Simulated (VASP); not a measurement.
Input:

```
GaSe
1.0
    3.74941     0.00000     0.00000
   -1.87470     3.24708     0.00000
    0.00000     0.00000    16.15675
Ga Se
4 4
Cartesian
  0.00000   2.16472   2.82371
  1.87471   1.08236  13.33304
  1.87471   1.08236  10.90209
  0.00000   2.16472   5.25466
  0.00000   2.16472   9.73168
  1.87471   1.08236   6.42507
  1.87471   1.08236   1.65330
  0.00000   2.16472  14.50345
```

These are PBEsol GGA, VASP's PBE PAW potentials (set 64) (plane waves; VASP) values and carry that method's errors. Numerical set-up: 400 eV cut-off, 8×8×2 Γ-centred mesh, tetrahedra with Blöchl corrections, potentials Ga_d Se.

The cores are frozen, which limits the accuracy of field gradients. Without a dispersion term in the relaxation, distances and binding between the weakly bound layers, chains or molecules are unreliable, and so is what depends on them.

### Question
Give the principal components of the electric field gradient (V/Å²) and the asymmetry η at each nucleus.

### Answer

```csv
atom,Vxx,Vyy,Vzz,η
Ga1,37.1,37.1,-74.3,0.00
Ga2,37.1,37.1,-74.3,0.00
Ga3,37.1,37.1,-74.3,0.00
Ga4,37.1,37.1,-74.3,0.00
Se5,46.2,46.2,-92.4,0.00
Se6,46.2,46.2,-92.4,0.00
Se7,46.2,46.2,-92.4,0.00
Se8,46.2,46.2,-92.4,0.00
```

The structure comes from a computed database's GaSe entry (P6_3/mmc). It was relaxed first.
